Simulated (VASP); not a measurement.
OSZICAR of a VASP run on AuZn (CsCl type):

File OSZICAR:
```
       N       E                     dE             d eps       ncg     rms          rms(c)
DAV:   1     0.626617546524E+02    0.62662E+02   -0.11575E+04  1744   0.191E+03
DAV:   2    -0.617655487315E+02   -0.12443E+03   -0.12084E+03  1799   0.335E+02
DAV:   3    -0.654952142767E+02   -0.37297E+01   -0.37034E+01  1981   0.684E+01
DAV:   4    -0.655213972527E+02   -0.26183E-01   -0.26182E-01  2023   0.510E+00
DAV:   5    -0.655217412081E+02   -0.34396E-03   -0.34395E-03  2016   0.577E-01    0.897E+00
DAV:   6    -0.599126160112E+02    0.56091E+01   -0.55442E+00  1722   0.301E+01    0.679E+00
DAV:   7    -0.598804610718E+02    0.32155E-01   -0.31325E-01  1848   0.788E+00    0.363E+00
DAV:   8    -0.598902716107E+02   -0.98105E-02   -0.24531E-01  1799   0.620E+00    0.966E-01
DAV:   9    -0.599361413579E+02   -0.45870E-01   -0.37115E-02  1820   0.319E+00    0.252E-01
DAV:  10    -0.599374947303E+02   -0.13534E-02   -0.62040E-03  1848   0.864E-01    0.737E-02
DAV:  11    -0.599376144241E+02   -0.11969E-03   -0.27387E-03  1827   0.598E-01    0.538E-02
DAV:  12    -0.599378805627E+02   -0.26614E-03   -0.18686E-04  1813   0.153E-01    0.319E-02
DAV:  13    -0.599378836954E+02   -0.31327E-05   -0.39765E-05  1890   0.907E-02    0.120E-02
DAV:  14    -0.599379026342E+02   -0.18939E-04   -0.29432E-05  1820   0.819E-02    0.342E-03
DAV:  15    -0.599379023761E+02    0.25803E-06   -0.15802E-06  1365   0.213E-02
   1 F= -.59937902E+02 E0= -.59937622E+02  d E =-.599379E+02
```

Problem. Which electronic solver shows in the log?

Solution. It is blocked Davidson (ALGO = Normal, or the opening steps of other solvers). The INCAR had ALGO = Normal.

Problem. Can the final energy be trusted as converged?

Solution. The run converged. It stopped with EDIFF = 1E-6, NELM = 100, NSW = 60 and EDIFFG = -0.01 after 1 ionic step (r2SCAN meta-GGA, plane waves, VASP's PBE PAW potentials (set 64)).

The compound is AuZn in the CsCl type structure. The run was a relaxation of cell and atoms (ISIF = 3), and the starting cell (a = 3.15 Å) already met its stopping criterion, so it was left unchanged. The electron count is odd and the run is not spin-polarised, which forces a metal.
